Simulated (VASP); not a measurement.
## Zn2Se: phonons from a supercell

How does the lattice of Zn2Se vibrate? The cell is invented: it takes the structure of a Materials Project entry for Cu2Se (space group 225 there), with some of its atoms replaced by other elements, volume scaled by an estimate. It may not be a known or stable phase.

Program: VASP 6.6.1. Level of theory: PBE; plane waves and PAW (Se, Zn); invented cell. Results are calculated unless marked as measured.

## 1. Set-up

It takes space group Fm-3m (No. 225, cubic). Conventional cell: a = 6.170 Å, b = 6.170 Å, c = 6.170 Å, α = 90.00°, β = 90.00°, γ = 90.00°. Nearest to Se lie 8 Zn at 2.67 Å. Nearest to Zn lie 4 Se at 2.67 Å. It derives from Cu2Se. It takes the structure of a Materials Project entry for Cu2Se (space group 225 there), with some of its atoms replaced by other elements, volume scaled by an estimate. Farther neighbours and most contacts between anions are not listed.

## 2. Relax the host

The later steps need the crystal at this functional's own lattice; a raised cutoff keeps the stress reliable while the cell changes.

Contents of INCAR:

```
SYSTEM = Zn2Se
PREC = Accurate
ENCUT = 360
EDIFF = 1E-06
NELM = 120
ISMEAR = 0
SIGMA = 0.05
LREAL = .FALSE.
ALGO = Normal
GGA = PE
NBANDS = 21
LORBIT = 11
LWAVE = .FALSE.
LCHARG = .FALSE.
KPAR = 4
IBRION = 2
NSW = 40
ISIF = 3
EDIFFG = -0.02
POTIM = 0.4
```

Contents of POSCAR:

```
Zn2Se
1.0
    0.0000000000      3.0850410000      3.0850410000
    3.0850410000      0.0000000000      3.0850410000
    3.0850410000      3.0850410000      0.0000000000
Se Zn
1 2
Direct
    0.0000000000      0.0000000000      0.0000000000
    0.7500000000      0.7500000000      0.7500000000
    0.2500000000      0.2500000000      0.2500000000
```

Contents of KPOINTS:

```
Automatic mesh
0
Gamma
5 5 5
0 0 0
```

Potentials, in the order of the species: Se and Zn (PBE family, release 64).

Started as:

```
> mpirun -np 4 vasp_std
```

The log of the run:

```text
[banner, memory and clock lines left out]
running    4 mpi-ranks, on    1 nodes
 distrk:  each k-point on    1 cores,    4 groups
 distr:  one band on    1 cores,    1 groups

 POSCAR found type information on POSCAR SeZn
 POSCAR found :  2 types and       3 ions
 LDA part: xc-table for (Slater+PW92), standard interpolation
 POSCAR, INCAR and KPOINTS ok, starting setup
 FFT: planning ... GRIDC
 FFT: planning ... GRID_SOFT
 FFT: planning ... GRID
 WAVECAR not read
 entering main loop
       N       E                     dE             d eps       ncg     rms          rms(c)
DAV:   1     0.138112534994E+03    0.13811E+03   -0.11662E+04   420   0.143E+03
DAV:   2     0.314871121377E+01   -0.13496E+03   -0.12954E+03   430   0.288E+02
DAV:   3    -0.540293960903E+01   -0.85517E+01   -0.84169E+01   495   0.757E+01
DAV:   4    -0.552588254307E+01   -0.12294E+00   -0.12289E+00   440   0.899E+00
DAV:   5    -0.552659908073E+01   -0.71654E-03   -0.71643E-03   510   0.621E-01    0.724E+00
DAV:   6    -0.532422889747E+01    0.20237E+00   -0.63920E-01   560   0.186E+01    0.475E+00
DAV:   7    -0.531799269663E+01    0.62362E-02   -0.14587E-01   480   0.349E+00    0.164E+00
DAV:   8    -0.531617245909E+01    0.18202E-02   -0.28397E-03   465   0.591E-01    0.396E-01
DAV:   9    -0.531597940999E+01    0.19305E-03   -0.90158E-04   470   0.193E-01    0.543E-02
DAV:  10    -0.531600442648E+01   -0.25016E-04   -0.73046E-05   470   0.641E-02    0.277E-02
DAV:  11    -0.531600597461E+01   -0.15481E-05   -0.21403E-06   400   0.269E-02    0.756E-03
DAV:  12    -0.531600581236E+01    0.16225E-06   -0.18131E-06   368   0.751E-03
   1 F= -.53160058E+01 E0= -.53132966E+01  d E =-.531601E+01
 curvature:   0.00 expect dE= 0.000E+00 dE for cont linesearch  0.000E+00
 trial: gam= 0.00000 g(F)=  0.220E-44 g(S)=  0.199E+00 ort = 0.000E+00 (trialstep = 0.100E+01)
 search vector abs. value=  0.199E+00
 bond charge predicted
       N       E                     dE             d eps       ncg     rms          rms(c)
DAV:   1    -0.794669869606E+01   -0.26307E+01   -0.35067E+01   475   0.108E+02    0.114E+01
DAV:   2    -0.577530216753E+01    0.21714E+01   -0.68094E+00   465   0.417E+01    0.419E+00
DAV:   3    -0.550295728423E+01    0.27234E+00   -0.26306E-01   529   0.589E+00    0.210E+00
DAV:   4    -0.543640957414E+01    0.66548E-01   -0.41504E-02   463   0.162E+00    0.589E-01
DAV:   5    -0.542966297328E+01    0.67466E-02   -0.45933E-03   622   0.114E+00    0.739E-02
DAV:   6    -0.542987762586E+01   -0.21465E-03   -0.27557E-03   448   0.698E-01    0.515E-02
DAV:   7    -0.542987768810E+01   -0.62235E-07   -0.16153E-04   489   0.181E-01    0.152E-02
DAV:   8    -0.542989269605E+01   -0.15008E-04   -0.31534E-05   455   0.537E-02    0.389E-03
DAV:   9    -0.542989379586E+01   -0.10998E-05   -0.28618E-06   429   0.115E-02    0.232E-03
DAV:  10    -0.542989367688E+01    0.11897E-06   -0.65040E-07   284   0.848E-03
   2 F= -.54298937E+01 E0= -.54271123E+01  d E =-.113888E+00
[...]
3 F= -.54352457E+01 E0= -.54323540E+01  d E =-.119240E+00
 curvature:  -0.52 expect dE=-0.263E-03 dE for cont linesearch -0.263E-03
 ZBRENT: interpolating
 opt :   1.2872  next Energy=    -5.435608 (dE=-0.120E+00)
 bond charge predicted
       N       E                     dE             d eps       ncg     rms          rms(c)
DAV:   1    -0.544889857618E+01   -0.13653E-01   -0.17154E-01   480   0.664E+00    0.836E-01
DAV:   2    -0.543708811386E+01    0.11810E-01   -0.48867E-02   465   0.441E+00    0.276E-01
DAV:   3    -0.543586273175E+01    0.12254E-02   -0.11125E-03   450   0.328E-01    0.141E-01
DAV:   4    -0.543552185951E+01    0.34087E-03   -0.25557E-04   497   0.150E-01    0.399E-02
DAV:   5    -0.543548713345E+01    0.34726E-04   -0.46407E-05   538   0.752E-02    0.711E-03
DAV:   6    -0.543548757137E+01   -0.43792E-06   -0.17398E-05   430   0.379E-02    0.375E-03
DAV:   7    -0.543548710983E+01    0.46154E-06   -0.14356E-06   228   0.204E-02
   4 F= -.54354871E+01 E0= -.54326230E+01  d E =-.119481E+00
 curvature:  -0.71 expect dE=-0.723E-04 dE for cont linesearch -0.723E-04
 trial: gam=-0.02208 g(F)=  0.321E-44 g(S)=  0.102E-03 ort = 0.450E-02 (trialstep = 0.106E+01)
 search vector abs. value=  0.520E-07
 reached required accuracy - stopping structural energy minimisation
```

Wall time 7.4 s (4 MPI ranks of AMD EPYC 9R14 (Zen 4), shared host); peak memory 0.52 GiB; 27 s of CPU time.

The logs omit lines about the potential files and the build; timing stands in the text.

Parts of OUTCAR (step 2):

```text
ion  position               nearest neighbor table
   1  0.000  0.000  0.000-   2 2.67   2 2.67   2 2.67   3 2.67   3 2.67   3 2.67   3 2.67   2 2.67

  LATTYP: Found a face centered cubic cell.
 ALAT       =     6.1700820000

 Subroutine GETGRP returns: Found 48 space group operations
 (whereof 48 operations were pure point group operations)

The static configuration has the point symmetry O_h .

 Found     10 irreducible k-points:

   k-points           NKPTS =     10   k-points in BZ     NKDIM =     10   number of bands    NBANDS=     21

   dimension x,y,z NGX =    28 NGY =   28 NGZ =   28
   dimension x,y,z NGXF=    56 NGYF=   56 NGZF=   56

   ENCUT  =  360.0 eV  26.46 Ry    5.14 a.u.   6.75  6.75  6.75*2*pi/ulx,y,z

   NELECT =      30.0000    total number of electrons

 k-points in reciprocal lattice and weights: Automatic mesh
   0.00000000  0.00000000  0.00000000       0.008
   0.20000000  0.00000000  0.00000000       0.064
   0.40000000  0.00000000  0.00000000       0.064
   0.20000000  0.20000000  0.00000000       0.048
   0.40000000  0.20000000  0.00000000       0.192
  -0.40000000  0.20000000  0.00000000       0.192
  -0.20000000  0.20000000  0.00000000       0.096
   0.40000000  0.40000000  0.00000000       0.048
  -0.40000000  0.40000000  0.00000000       0.096
  -0.40000000  0.40000000  0.20000000       0.192

 average (electrostatic) potential at core
       1 -56.7913       2 -37.0253       3 -37.0253

 E-fermi :   3.1004

 k-point     1 :       0.0000    0.0000    0.0000
  band No.  band energies     occupation
    ...
     11      -4.2318      2.00000
     12      -0.7718      2.00000
     13       0.1917      2.00000
     14       0.1917      2.00000
     15       0.1917      2.00000
     16       4.3635      0.00000
     17       4.3635      0.00000
     18       4.3636      0.00000
     19       4.5464      0.00000
     20       9.6687      0.00000
    ...

 k-point     2 :       0.2000    0.0000    0.0000
  band No.  band energies     occupation
    ...
     11      -4.2863      2.00000
     12      -2.1713      2.00000
     13      -0.0691      2.00000
     14      -0.0691      2.00000
     15       0.8120      2.00000
     16       3.4016      0.00000
     17       4.8748      0.00000
     18       4.8748      0.00000
     19       7.0295      0.00000
     20       8.3151      0.00000
    ...

 k-point     3 :       0.4000    0.0000    0.0000
  band No.  band energies     occupation
    ...
     11      -4.4177      2.00000
     12      -3.6932      2.00000
     13      -0.3949      2.00000
     14      -0.3949      2.00000
     15       0.3274      2.00000
     16       5.1505      0.00000
     17       5.1506      0.00000
     18       5.3214      0.00000
     19       7.0748      0.00000
     20       9.1146      0.00000
    ...

  Total        0.0513144      0.0513144      0.0513144      0.0000000     -0.0000000      0.0000000
  in kB        1.2532299      1.2532299      1.2532299      0.0000000     -0.0000000      0.0000000
  external PRESSURE =       1.2532299 kB  Pullay stress =       0.0000000 kB

  energy-cutoff  :      360.00
  volume of cell :       65.60
      direct lattice vectors                 reciprocal lattice vectors
    -0.000000000  3.201078090  3.201078090    -0.156197377  0.156197377  0.156197377
     3.201078090 -0.000000000  3.201078090     0.156197377 -0.156197377  0.156197377
     3.201078090  3.201078090 -0.000000000     0.156197377  0.156197377 -0.156197377

 POSITION                                       TOTAL-FORCE (eV/Angst)
 -----------------------------------------------------------------------------------
      0.00000      0.00000      0.00000         0.000000      0.000000      0.000000
      4.80162      4.80162      4.80162        -0.000000     -0.000000     -0.000000
      1.60054      1.60054      1.60054         0.000000      0.000000      0.000000
 -----------------------------------------------------------------------------------
    total drift:                                0.000000      0.000000      0.000000

  FREE ENERGIE OF THE ION-ELECTRON SYSTEM (eV)
  ---------------------------------------------------
  free  energy   TOTEN  =        -5.4354871098 eV

  energy  without entropy=       -5.4297588862  energy(sigma->0) =       -5.43262300

 reached required accuracy - stopping structural energy minimisation

 total charge
# of ion       s       p       d       tot
------------------------------------------
    1        1.520   2.180   0.050   3.751
    2        0.646   0.241   9.743  10.630
    3        0.646   0.241   9.743  10.630
--------------------------------------------------
tot          2.813   2.662  19.536  25.011

[... 3 further parts left out ...]
```

CONTCAR:

```
Zn2Se
   1.00000000000000
    -0.0000000000000000    3.2010780896361322    3.2010780896361322
     3.2010780896361322   -0.0000000000000000    3.2010780896361322
     3.2010780896361322    3.2010780896361322   -0.0000000000000000
  Se              Zn
     1     2
Direct
     0.0000000000000000    0.0000000000000000    0.0000000000000000
     0.7500000000000000    0.7500000000000000    0.7500000000000000
     0.2500000000000000    0.2500000000000000    0.2500000000000000
```

The k-mesh is coarse for a metal. After so large a change of volume the plane waves of the start cell no longer fit, so the final stress carries a basis-set error. The run keeps the 48 symmetry operations of its start, so it cannot find a distortion of lower symmetry.

Step by step:

| step | energy less that of the first step (eV) | largest force (eV/Å) | pressure (GPa) | volume (Å³) |
| --- | --- | --- | --- | --- |
| 1 | 0.0000 | 0.0000 | 6.20 | 58.72 |
| 2 | -0.1139 | 0.0000 | 1.15 | 64.02 |
| 3 | -0.1192 | 0.0000 | -0.28 | 66.00 |
| 4 | -0.1195 | 0.0000 | 0.13 | 65.60 |

| conventional cell, symmetrised | before | after | change |
| --- | --- | --- | --- |
| a (Å) | 6.170 | 6.402 | +3.8 % |
| b (Å) | 6.170 | 6.402 | +3.8 % |
| c (Å) | 6.170 | 6.402 | +3.8 % |
| volume (Å³/atom) | 19.57 | 21.87 | +11.7 % |

Final coordinates:

```cif
data_structure
_symmetry_space_group_name_H-M 'P 1'
_symmetry_Int_Tables_number 1
_cell_length_a 4.5270
_cell_length_b 4.5270
_cell_length_c 4.5270
_cell_angle_alpha 60.000
_cell_angle_beta 60.000
_cell_angle_gamma 60.000
_cell_volume 65.60
loop_
_atom_site_label
_atom_site_type_symbol
_atom_site_fract_x
_atom_site_fract_y
_atom_site_fract_z
_atom_site_occupancy
Se1 Se 0.00000 0.00000 0.00000 1
Zn2 Zn 0.75000 0.75000 0.75000 1
Zn3 Zn 0.25000 0.25000 0.25000 1
```

This step gave:

```
electronic cycles                               : 38
electrons                                       : 30
free energy (TOTEN)                             : -5.435 eV
energy at zero smearing                         : -5.433 eV
Fermi energy                                    : 3.100 eV
pressure                                        : 0.1253 GPa
labelled metallic, from the levels on this mesh : yes
```

The run ended after 4 ionic steps, 0.119 eV below its first step, once forces and stress met EDIFFG = -0.02.

Semilocal functionals make gaps too small and can close small ones, so a metal at this level may be a semiconductor in fact.

[end of part 1 of 3]

[Lines on the potential files, build, host, timing and source positions are cut from VASP's logs without a mark.]

[Logs are printed without paths, hosts, clocks, repeated set-up lines and the standing remarks that a program may print on its own settings, such as how far it seeks lower states.]

[Hosts, paths, dates, database ids (printed as entryN), source tags and the programs' standing remarks are cut or masked in the printed files.]

[Runs that stopped without an error message from VASP are left out.]
